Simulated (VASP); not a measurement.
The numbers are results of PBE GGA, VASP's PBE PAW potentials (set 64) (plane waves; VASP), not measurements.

VASP ran on this input.

### POSCAR
```
Pt3Ti
1
    3.9200000000     0.0000000000     0.0000000000
    0.0000000000     3.9200000000     0.0000000000
    0.0000000000     0.0000000000     3.9200000000
Ti Pt
1 3
Direct
 -0.0062980000   0.0137430000   0.0128030000
  0.0102210000   0.4885020000   0.4920370000
  0.4883600000   0.0102460000   0.4928190000
  0.5077170000   0.4875090000   0.0023410000
```

### INCAR
```
SYSTEM = Pt3Ti
PREC = Accurate
ENCUT = 300
EDIFF = 1E-6
NELM = 100
ALGO = Normal
LREAL = .FALSE.
LASPH = .TRUE.
ISMEAR = 0
SIGMA = 0.1
GGA = PE
LMAXMIX = 6
LWAVE = .FALSE.
LCHARG = .FALSE.
ISIF = 2
```

### KPOINTS
```
Regular mesh
0
Gamma
 5 5 5
```

POTCAR, in this order: Ti_sv Pt (PBE.64 set). Program: vasp_std.

The resulting files:

**OUTCAR**
```
 ion  position               nearest neighbor table
   1  0.994  0.014  0.013-   2 2.65   4 2.66   3 2.70   3 2.73   4 2.74   2 2.76   2 2.79   4 2.81
                             3 2.81   3 2.84   4 2.88   2 2.90
   2  0.010  0.489  0.492-   1 2.65   3 2.65   4 2.74   4 2.75   1 2.76   3 2.77   3 2.77   1 2.79
                             4 2.79   4 2.81   3 2.89   1 2.90
   3  0.488  0.010  0.493-   2 2.65   4 2.68   1 2.70   1 2.73   4 2.74   2 2.77   2 2.77   4 2.81
                             1 2.81   1 2.84   4 2.86   2 2.89
   4  0.508  0.488  0.002-   1 2.66   3 2.68   2 2.74   3 2.74   1 2.74   2 2.75   2 2.79   2 2.81
                             1 2.81   3 2.81   3 2.86   1 2.88
  LATTYP: Found a simple cubic cell.
 ALAT       =     3.9200000000
 Subroutine PRICEL returns:
 Original cell was already a primitive cell.
 Subroutine GETGRP returns: Found  1 space group operations
The static configuration has the point symmetry C_1 .
The dynamic configuration has the point symmetry C_1 .
 Subroutine INISYM returns: Found  1 space group operations
 Subroutine IBZKPT returns following result:
 Found     63 irreducible k-points:

 Following reciprocal coordinates:
            Coordinates               Weight
  0.000000  0.000000  0.000000      1.000000
  0.200000  0.000000  0.000000      2.000000
  0.000000  0.200000  0.000000      2.000000
  0.000000  0.000000  0.200000      2.000000
  0.400000  0.000000  0.000000      2.000000
  0.000000  0.400000  0.000000      2.000000
  0.000000  0.000000  0.400000      2.000000
  0.200000  0.200000  0.000000      2.000000
  0.000000  0.200000  0.200000      2.000000
  0.200000  0.000000  0.200000      2.000000
 -0.200000  0.200000  0.000000      2.000000
 -0.200000  0.000000  0.200000      2.000000
  0.000000 -0.200000  0.200000      2.000000
  0.400000  0.200000  0.000000      2.000000
  0.000000  0.400000  0.200000      2.000000
  0.200000  0.000000  0.400000      2.000000
 -0.200000  0.400000  0.000000      2.000000
 -0.400000  0.000000  0.200000      2.000000
...
```

### OSZICAR
```
       N       E                     dE             d eps       ncg     rms          rms(c)
DAV:   1     0.284028870146E+03    0.28403E+03   -0.14988E+04  3166   0.125E+03
DAV:   2    -0.865012747826E+01   -0.29268E+03   -0.28647E+03  3493   0.358E+02
DAV:   3    -0.318083654717E+02   -0.23158E+02   -0.22395E+02  4436   0.912E+01
DAV:   4    -0.324503421486E+02   -0.64198E+00   -0.64033E+00  3837   0.162E+01
DAV:   5    -0.324688627492E+02   -0.18521E-01   -0.18511E-01  4652   0.267E+00    0.220E+01
DAV:   6    -0.308156069355E+02    0.16533E+01   -0.21586E+01  4485   0.326E+01    0.141E+01
DAV:   7    -0.303013333455E+02    0.51427E+00   -0.28925E+01  4597   0.330E+01    0.104E+01
DAV:   8    -0.295535851314E+02    0.74775E+00   -0.15788E+00  4497   0.997E+00    0.451E+00
DAV:   9    -0.294587612014E+02    0.94824E-01   -0.18932E+00  4741   0.748E+00    0.243E+00
DAV:  10    -0.294052112135E+02    0.53550E-01   -0.32845E-01  4467   0.382E+00    0.337E-01
DAV:  11    -0.294061149360E+02   -0.90372E-03   -0.41715E-03  3493   0.497E-01    0.305E-01
DAV:  12    -0.294060132581E+02    0.10168E-03   -0.57507E-04  4166   0.215E-01    0.253E-01
DAV:  13    -0.294054794757E+02    0.53378E-03   -0.41550E-03  4708   0.358E-01    0.549E-02
DAV:  14    -0.294054666492E+02    0.12827E-04   -0.75091E-05  3626   0.601E-02    0.267E-02
DAV:  15    -0.294054638286E+02    0.28207E-05   -0.55270E-06  3779   0.148E-02    0.175E-02
DAV:  16    -0.294054619189E+02    0.19096E-05   -0.33810E-06  3100   0.131E-02    0.972E-03
DAV:  17    -0.294054614071E+02    0.51179E-06   -0.57239E-06  3625   0.138E-02
   1 F= -.29405461E+02 E0= -.29401616E+02  d E =-.769088E-02
```

**OUTCAR**
```
------------------------ aborting loop because EDIFF is reached ----------------------------------------
  FORCE on cell =-STRESS in cart. coord.  units (eV):
  Direction    XX          YY          ZZ          XY          YZ          ZX
  --------------------------------------------------------------------------------------
  Total        2.3952671      2.4704868      2.1177572     -0.4611442      0.0072815     -0.0300884
  in kB       63.7098136     65.7105219     56.3285477    -12.2656096      0.1936742     -0.8002970
  external PRESSURE =      61.9162944 kB  Pullay stress =       0.0000000 kB
  volume of cell :       60.24
      direct lattice vectors                 reciprocal lattice vectors
     3.920000000  0.000000000  0.000000000     0.255102041  0.000000000  0.000000000
     0.000000000  3.920000000  0.000000000     0.000000000  0.255102041  0.000000000
     0.000000000  0.000000000  3.920000000     0.000000000  0.000000000  0.255102041
 POSITION                                       TOTAL-FORCE (eV/Angst)
 -----------------------------------------------------------------------------------
      3.89531      0.05387      0.05019         0.127469     -0.417784     -0.355738
      0.04007      1.91493      1.92879        -0.741923      0.824240      0.418898
      1.91437      0.04016      1.93185         0.641392     -1.215599      0.416360
      1.99025      1.91104      0.00918        -0.026939      0.809144     -0.479520
 -----------------------------------------------------------------------------------
    total drift:                               -0.000199     -0.000116     -0.000104
  FREE ENERGIE OF THE ION-ELECTRON SYSTEM (eV)
  ---------------------------------------------------
  free  energy   TOTEN  =       -29.4054614071 eV

  energy  without entropy=      -29.3977705273  energy(sigma->0) =      -29.40161597
```
(Selected blocks of OUTCAR.)

At this cut-off the stress carries a Pulay error, which pulls relaxed volumes low.

The structure is a typed Pt3Ti crystal. The cell was not relaxed at this level, atoms are displaced from their ideal sites. The k-mesh is coarse (spacing up to 0.32 per Å, 2π included), so the numbers may not be converged in it.
